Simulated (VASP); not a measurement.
# CsLiBr2 (CuAu-ordered zincblende type (invented)) (P-4m2) in VASP: vibrations by perturbation theory with PBE

Aim: the vibrations by perturbation theory of CsLiBr2 (CuAu-ordered zincblende type (invented)) with PBE.

All numbers are computed with VASP 6.6.1; they aren't measurements. Logs are shortened: lines on timing, memory, paths and dates and some standing lists are left out, and cuts for length are marked.

## (1) The cell of the first run

The structure is tetragonal, space group P-4m2 (No. 115). Conventional cell: a = 4.802 Å, b = 4.802 Å, c = 7.307 Å, α = 90.00°, β = 90.00°, γ = 90.00°. Within 3.5 Å of Li (site symmetry -4m2) lie 4 Br at 2.67 Å. Cs (site symmetry -4m2) has 4 Br at 3.46 Å within 4.6 Å. Br (site symmetry 2mm) has 2 Li at 2.67 Å and 2 Cs at 3.46 Å within 3.5 Å.

## (2) Vibrations by perturbation theory, PBE

Contents of INCAR:

```
SYSTEM = CsLiBr2
ALGO     = Normal         ! electronic algorithm
EDIFF    = 1E-8           ! SCF threshold, eV
ENCUT    = 520            ! plane-wave cutoff, eV
GGA      = PE             ! functional
IBRION   = 8              ! ionic algorithm
ISIF     = 2              ! what is computed and relaxed
ISMEAR   = 0              ! smearing method
LASPH    = .TRUE.         ! aspherical terms in the spheres
LCHARG   = .TRUE.         ! write CHGCAR
LEPSILON = .TRUE.         ! dielectric tensor by DFPT
LREAL    = .FALSE.        ! projectors in reciprocal space
LWAVE    = .FALSE.        ! write WAVECAR
NBANDS   = 21             ! bands
NELM     = 100            ! most SCF steps
NSW      = 1              ! ionic steps
PREC     = Accurate       ! precision mode
SIGMA    = 0.01           ! smearing width, eV
```

Contents of KPOINTS:

```
k-points
0
G
  4 4 4
  0 0 0
```

Contents of POSCAR:

```
CsLiBr2
1.0
    4.8021530640      0.0000000000      0.0000000000
    0.0000000000      4.8021530640      0.0000000000
    0.0000000000      0.0000000000      7.3065154460
Li Cs Br
1 1 2
Direct
    0.0000000000      0.0000000000      0.0000000000
    0.5000000000      0.5000000000      0.5000000000
    0.0000000000      0.5000000000      0.1583774535
    0.5000000000      0.0000000000      0.8416225465
```

Potentials or basis: VASP PAW PBE potentials, release 64 (Li_sv, Cs_sv, Br).

Run with:

```
cat potpaw_PBE.64/Li_sv/POTCAR potpaw_PBE.64/Cs_sv/POTCAR potpaw_PBE.64/Br/POTCAR > POTCAR
mpirun -np 1 vasp_std > vasp.out
```

OUTCAR:

```text
SYSTEM = CsLiBr2
   EDIFF = 1E-8
   ENCUT = 520
   GGA = PE
   IBRION = 8
   ISIF = 2
   ISMEAR = 0
   LASPH = .TRUE.
   LEPSILON = .TRUE.
   LREAL = .FALSE.
   NELM = 100
   NSW = 1
   PREC = Accurate

 ion  position               nearest neighbor table
   1  0.000  0.000  0.000-   3 2.67   4 2.67   3 2.67   4 2.67
   2  0.500  0.500  0.500-
   3  0.000  0.500  0.158-   1 2.67   1 2.67
   4  0.500  0.000  0.842-   1 2.67   1 2.67

  LATTYP: Found a simple tetragonal cell.
 ALAT       =     4.8021530640
 C/A-ratio  =     1.5215082378

  Lattice vectors:

 A1 = (   4.8021530640,   0.0000000000,   0.0000000000)
 A2 = (   0.0000000000,   4.8021530640,   0.0000000000)
 A3 = (   0.0000000000,   0.0000000000,   7.3065154460)

Analysis of symmetry for initial positions (statically):
=====================================================================
 Subroutine PRICEL returns:
 Original cell was already a primitive cell.

 Routine SETGRP: Setting up the symmetry group for a
 simple tetragonal supercell.

 Subroutine GETGRP returns: Found  8 space group operations
 (whereof  8 operations were pure point group operations)
 out of a pool of 16 trial point group operations.

The static configuration has the point symmetry D_2d.

Analysis of symmetry for dynamics (positions and initial velocities):
=====================================================================
 Subroutine PRICEL returns:
 Original cell was already a primitive cell.

 Routine SETGRP: Setting up the symmetry group for a
 simple tetragonal supercell.

 Subroutine GETGRP returns: Found  8 space group operations
 (whereof  8 operations were pure point group operations)
[... 698 lines left out ...]
 ---------------------------------------------------------------------------------
 ion    1
    1     1.19190     0.00000     0.00000
    2     0.00000     1.19190     0.00000
    3     0.00000     0.00000     0.77365
 ion    2
    1     1.00782     0.00000     0.00000
    2     0.00000     1.00782     0.00000
    3     0.00000     0.00000     1.53407
 ion    3
    1    -0.91110     0.00000     0.00000
    2     0.00000    -1.28862     0.00000
    3     0.00000     0.00000    -1.15386
 ion    4
    1    -1.28862     0.00000     0.00000
    2     0.00000    -0.91110     0.00000
    3     0.00000     0.00000    -1.15386

 INTERNAL STRAIN TENSOR FOR ION    4 for displacements in x,y,z  (eV/Angst):
          X           Y           Z          XY          YZ          ZX
  --------------------------------------------------------------------------------
  x     0.00000     0.00000     0.00000     0.00000     0.00000     1.79149
  y     0.00000     0.00000     0.00000     0.00000    -1.51061     0.00000
  z     1.54475    -1.27928    -2.86533     0.00000     0.00000     0.00000

 SECOND DERIVATIVES (NOT SYMMETRIZED)
 ------------------------------------
               1X          1Y          1Z          2X          2Y          2Z          3X          3Y          3Z          4X          4Y          4Z
  1X    -0.848338    0.000000    0.000000    0.054082    0.000000    0.000000    0.138645    0.000000    0.000000    0.655611    0.000000    0.000000
  1Y     0.000000   -0.848338    0.000000    0.000000    0.054082    0.000000    0.000000    0.655611    0.000000    0.000000    0.138645    0.000000
  1Z     0.000000    0.000000   -1.687386    0.000000    0.000000    0.596651    0.000000    0.000000    0.545367    0.000000    0.000000    0.545367
  2X     0.044912    0.000000    0.000000   -1.078288    0.000000    0.000000    1.054764    0.000000    0.000000   -0.021389    0.000000    0.000000
  2Y     0.000000    0.044912    0.000000    0.000000   -1.078288    0.000000    0.000000   -0.021389    0.000000    0.000000    1.054764    0.000000
  2Z     0.000000    0.000000    0.572603    0.000000    0.000000   -2.326979    0.000000    0.000000    0.877188    0.000000    0.000000    0.877188
  3X     0.156999    0.000000    0.000000    1.044100    0.000000    0.000000   -1.539932    0.000000    0.000000    0.338834    0.000000    0.000000
  3Y     0.000000    0.636415    0.000000    0.000000   -0.031165    0.000000    0.000000   -0.943385    0.000000    0.000000    0.338136    0.000000
  3Z     0.000000    0.000000    0.537975    0.000000    0.000000    0.866178    0.000000    0.000000   -1.978501    0.000000    0.000000    0.574348
  4X     0.636415    0.000000    0.000000   -0.031165    0.000000    0.000000    0.338136    0.000000    0.000000   -0.943385    0.000000    0.000000
  4Y     0.000000    0.156999    0.000000    0.000000    1.044100    0.000000    0.000000    0.338834    0.000000    0.000000   -1.539932    0.000000
  4Z     0.000000    0.000000    0.537975    0.000000    0.000000    0.866178    0.000000    0.000000    0.574348    0.000000    0.000000   -1.978501

 Eigenvectors and eigenvalues of the dynamical matrix
 ----------------------------------------------------

   1 f  =    7.763630 THz    48.780325 2PiTHz  258.966815 cm-1    32.107779 meV
             X         Y         Z           dx          dy          dz
      0.000000  0.000000  0.000000     0.000000    0.000000    0.987875
      2.401077  2.401077  3.653258    -0.000000   -0.000000   -0.075504
      0.000000  2.401077  1.157187     0.000000   -0.000000   -0.095924
      2.401077  0.000000  6.149328    -0.000000    0.000000   -0.095924
[... 71 lines left out ...]
  12 f/i=    0.016291 THz     0.102362 2PiTHz    0.543422 cm-1     0.067376 meV
             X         Y         Z           dx          dy          dz
      0.000000  0.000000  0.000000    -0.154102   -0.001461    0.000000
      2.401077  2.401077  3.653258    -0.659384   -0.006251    0.000000
      0.000000  2.401077  1.157187    -0.514053   -0.004991    0.000000
      2.401077  0.000000  6.149328    -0.526427   -0.004873    0.000000

--------------------------------------------------------------------------------------------------------

 MACROSCOPIC STATIC DIELECTRIC TENSOR IONIC CONTRIBUTION
 ------------------------------------------------------
           3.294444     0.000000     0.000000
           0.000000     3.294444    -0.000000
           0.000000    -0.000000     2.034581
 ------------------------------------------------------

 ELASTIC MODULI CONTR FROM IONIC RELAXATION (kBar)
 Direction    XX          YY          ZZ          XY          YZ          ZX
 --------------------------------------------------------------------------------
 XX         -29.5037     29.2412      2.8332      0.0000     -0.0000     -0.0000
 YY          29.2412    -29.5037      2.8332      0.0000      0.0000      0.0000
 ZZ           2.8332      2.8332    -61.1621      0.0000      0.0000     -0.0000
 XY           0.0000      0.0000      0.0000      0.0000      0.0000      0.0000
 YZ          -0.0000      0.0000      0.0000      0.0000   -127.1521      0.0000
 ZX          -0.0000      0.0000     -0.0000      0.0000      0.0000   -118.7855
 --------------------------------------------------------------------------------

 PIEZOELECTRIC TENSOR IONIC CONTR  for field in x, y, z        (C/m^2)
          XX          YY          ZZ          XY          YZ          ZX
  --------------------------------------------------------------------------------
  x    -0.00000     0.00000    -0.00000     0.00000     0.00000    -0.45096
  y     0.00000    -0.00000    -0.00000     0.00000     0.46934    -0.00000
  z    -0.22374     0.22374    -0.00000     0.00000    -0.00000    -0.00000
```

OSZICAR:

```text
N       E                     dE             d eps       ncg     rms          rms(c)
DAV:   1     0.175845558386E+03    0.17585E+03   -0.93641E+03   756   0.103E+03
DAV:   2     0.590803269642E+01   -0.16994E+03   -0.16369E+03  1003   0.192E+02
DAV:   3    -0.119223837993E+02   -0.17830E+02   -0.17781E+02   931   0.680E+01
[... 338 lines left out ...]
RMM:  10    -0.155998129920E+00   -0.38665E-06    0.41003E-06  2674   0.311E-04    0.550E-05
RMM:  11    -0.155998124027E+00    0.58938E-08    0.15391E-06  2729   0.127E-04    0.386E-05
RMM:  12    -0.155998058505E+00    0.65522E-07    0.67310E-07  2724   0.669E-05    0.318E-06
RMM:  13    -0.155998059389E+00   -0.88399E-09    0.36003E-07  2813   0.375E-05    0.203E-06
RMM:  14    -0.155998048977E+00    0.10412E-07    0.92677E-08  2664   0.263E-05    0.993E-07
RMM:  15    -0.155998050572E+00   -0.15959E-08    0.13013E-08  2584   0.211E-05    0.428E-07
 Linear response finished
```

stdout:

```text
POSCAR found type information on POSCAR LiCsBr
 POSCAR found :  3 types and       4 ions
 scaLAPACK will be used
 LDA part: xc-table for (Slater+PW92), standard interpolation
 POSCAR, INCAR and KPOINTS ok, starting setup
 FFT: planning ... GRIDC
 FFT: planning ... GRID_SOFT
 FFT: planning ... GRID
[... 45 lines left out ...]
 first order change of Fermi-energy   0.20667E-04
 force on displaced ion       3 direction 1 :  -1.540   0.000   0.001
 Born effective charge ion    3 direction 1 :  -0.912   0.000  -0.000
 Linear response progress:
 first order change of Fermi-energy  -0.45249E-04
 force on displaced ion       3 direction 2 :   0.000  -0.943  -0.001
 Born effective charge ion    3 direction 2 :   0.000  -1.289  -0.000
 Linear response progress:
 first order change of Fermi-energy  -0.84861E+00
 force on displaced ion       3 direction 3 :   0.000   0.000  -1.979
 Born effective charge ion    3 direction 3 :   0.000   0.000  -1.154
 Born effective charges drift removed
 Linear response finished
```

Run time: 16 min. Hardware: 1 thread of Intel Xeon 6975P-C (Granite Rapids), shared host; peak memory 0.65 GiB.

Results:

- Electronic dielectric tensor (diagonal): 2.40, 2.40, 2.51
- Born charges (mean of the diagonal): Li +1.05; Cs +1.18; Br -1.12 e
- Highest phonon frequency at Γ, LO-TO splitting left out: 259 cm⁻¹

Phonon frequencies in cm⁻¹ (negative: imaginary):
| q point | frequencies |
| --- | --- |
| (0.000, 0.000, 0.000) | -1 -1 0 41 41 84 84 89 93 186 186 259 |

Electronic dielectric tensor:
```
2.40 0.00 0.00
0.00 2.40 0.00
0.00 0.00 2.51
```

Born effective charge tensors (e):
atom 1, Li
```
1.19 0.00 0.00
0.00 1.19 0.00
0.00 0.00 0.77
```
atom 2, Cs
```
1.01 0.00 0.00
0.00 1.01 0.00
0.00 0.00 1.53
```
atom 3, Br
```
-0.91  0.00  0.00
 0.00 -1.29  0.00
 0.00  0.00 -1.15
```
atom 4, Br
```
-1.29  0.00  0.00
 0.00 -0.91  0.00
 0.00  0.00 -1.15
```

Caveat: spin-orbit coupling is left out, which moves the levels of the heavy elements.
